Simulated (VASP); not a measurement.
Level of theory: LDA (Ceperley-Alder, Perdew-Zunger), VASP's LDA PAW potentials (set 64) (plane waves; VASP).

VASP ran on this input.

File KPOINTS:
```
Regular mesh
0
Gamma
 9 9 9
0 0 0
```

### POSCAR
```
ZnSe
1
    0.0000000000     2.5149318300     2.5149318300
    2.5149318300     0.0000000000     2.5149318300
    2.5149318300     2.5149318300    -0.0000000000
Zn Se
1 1
Direct
  0.0000000000   1.0000000000   1.0000000000
  0.2500000000   0.2500000000   0.2500000000
```

**INCAR**
```
ALGO=Normal
EDIFF=1E-6
EDIFFG=-0.02
ENCUT=500
IBRION=2
ISIF=3
ISMEAR=0
LASPH=.TRUE.
LCHARG=.FALSE.
LMAXMIX=4
LREAL=.FALSE.
LWAVE=.FALSE.
NELM=100
NSW=40
PREC=Accurate
PSTRESS=450
SIGMA=0.05
SYSTEM=ZnSe
```

POTCAR, in this order: Zn Se (LDA.64 set). Program: vasp_std.

Output of the run:

**OSZICAR**
```
       N       E                     dE             d eps       ncg     rms          rms(c)
DAV:   1     0.863933458826E+02    0.86393E+02   -0.92400E+03   910   0.172E+03
DAV:   2    -0.150289780431E+01   -0.87896E+02   -0.84181E+02   940   0.290E+02
DAV:   3    -0.656559441925E+01   -0.50627E+01   -0.50360E+01  1175   0.711E+01
DAV:   4    -0.660749410360E+01   -0.41900E-01   -0.41891E-01   980   0.664E+00
DAV:   5    -0.660769450503E+01   -0.20040E-03   -0.20040E-03  1110   0.469E-01    0.105E+01
DAV:   6    -0.622171297124E+01    0.38598E+00   -0.90350E-01  1120   0.398E+01    0.720E+00
DAV:   7    -0.616688441489E+01    0.54829E-01   -0.37745E-01  1020   0.754E+00    0.267E+00
DAV:   8    -0.615984792673E+01    0.70365E-02   -0.83199E-03  1348   0.243E+00    0.601E-01
DAV:   9    -0.615856983777E+01    0.12781E-02   -0.24686E-03  1005   0.564E-01    0.684E-02
DAV:  10    -0.615854031162E+01    0.29526E-04   -0.22093E-04  1070   0.218E-01    0.509E-02
DAV:  11    -0.615854362954E+01   -0.33179E-05   -0.10544E-05  1039   0.573E-02    0.134E-02
DAV:  12    -0.615854220350E+01    0.14260E-05   -0.70453E-06  1356   0.535E-02    0.266E-03
DAV:  13    -0.615854214066E+01    0.62838E-07   -0.55321E-07   500   0.107E-02
   1 F= 0.27767875E+01 E0= 0.27767875E+01  d E =0.277679E+01
```

OUTCAR:
```
------------------------ aborting loop because EDIFF is reached ----------------------------------------
  FORCE on cell =-STRESS in cart. coord.  units (eV):
  Direction    XX          YY          ZZ          XY          YZ          ZX
  --------------------------------------------------------------------------------------
  Total        8.8995118      8.8995118      8.8995118      0.0000000     -0.0000000     -0.0000000
  in kB      448.1961475    448.1961475    448.1961475      0.0000000     -0.0000000     -0.0000000
  external PRESSURE =      -1.8038525 kB  Pullay stress =     450.0000000 kB
  volume of cell :       31.81
      direct lattice vectors                 reciprocal lattice vectors
     0.000000000  2.514931830  2.514931830    -0.198812546  0.198812546  0.198812546
     2.514931830  0.000000000  2.514931830     0.198812546 -0.198812546  0.198812546
     2.514931830  2.514931830  0.000000000     0.198812546  0.198812546 -0.198812546
  FREE ENERGIE OF THE ION-ELECTRON SYSTEM (eV)
  ---------------------------------------------------
  free  energy   TOTEN  =        -6.1585421407 eV

  energy  without entropy=       -6.1585421407  energy(sigma->0) =       -6.15854214
  enthalpy is  TOTEN    =         2.7767875113 eV   P V=        8.9353296520

 reached required accuracy - stopping structural energy minimisation
```
(Selected blocks of OUTCAR.)

OUTCAR:
```
 val. band max:        5.4284983076   @ k =   0.0000   0.0000   0.0000

 cond. band min:       7.2894120326   @ k =   0.4444   0.4444   0.0000


 Fermi energy:         5.7291660114

 k-point     1 :       0.0000    0.0000    0.0000
  band No.  band energies     occupation
      1     -10.9009      2.00000
      2      -3.2861      2.00000
      3      -3.2861      2.00000
      4      -3.2861      2.00000
      5      -2.5287      2.00000
      6      -2.5287      2.00000
      7       5.4285      2.00000
      8       5.4285      2.00000
      9       5.4285      2.00000
     10       8.1344      0.00000
     11      10.7918      0.00000
     12      10.7918      0.00000
     13      10.7918      0.00000

 k-point     2 :       0.1111    0.0000    0.0000
  band No.  band energies     occupation
      1     -10.7553      2.00000
      2      -3.3062      2.00000
      3      -3.2605      2.00000
      4      -3.2605      2.00000
      5      -2.5329      2.00000
      6      -2.5329      2.00000
      7       3.9966      2.00000
      8       5.1873      2.00000
      9       5.1873      2.00000
     10       8.8523      0.00000
     11      11.1001      0.00000
     12      11.1333      0.00000
     13      11.1333      0.00000

 k-point     3 :       0.2222    0.0000    0.0000
  band No.  band energies     occupation
      1     -10.3522      2.00000
      2      -3.3320      2.00000
      3      -3.2013      2.00000
      4      -3.2013      2.00000
      5      -2.5347      2.00000
      6      -2.5347      2.00000
      7       1.7440      2.00000
      8       4.6746      2.00000
      9       4.6746      2.00000
     10       8.8881      0.00000
     11      11.6571      0.00000
     12      11.6571      0.00000
     13      12.5857      0.00000

 k-point     4 :       0.3333    0.0000    0.0000
  band No.  band energies     occupation
      1      -9.8134      2.00000
      2      -3.2611      2.00000
      3      -3.1476      2.00000
...
```

The compound is ZnSe in the zinc blende structure. It was relaxed first under an external pressure of 45 GPa. Zinc blende is hypothetical at this pressure: real ZnSe turns into denser phases, rock salt first, well below it, while the relaxation keeps the symmetry of the starting cell.
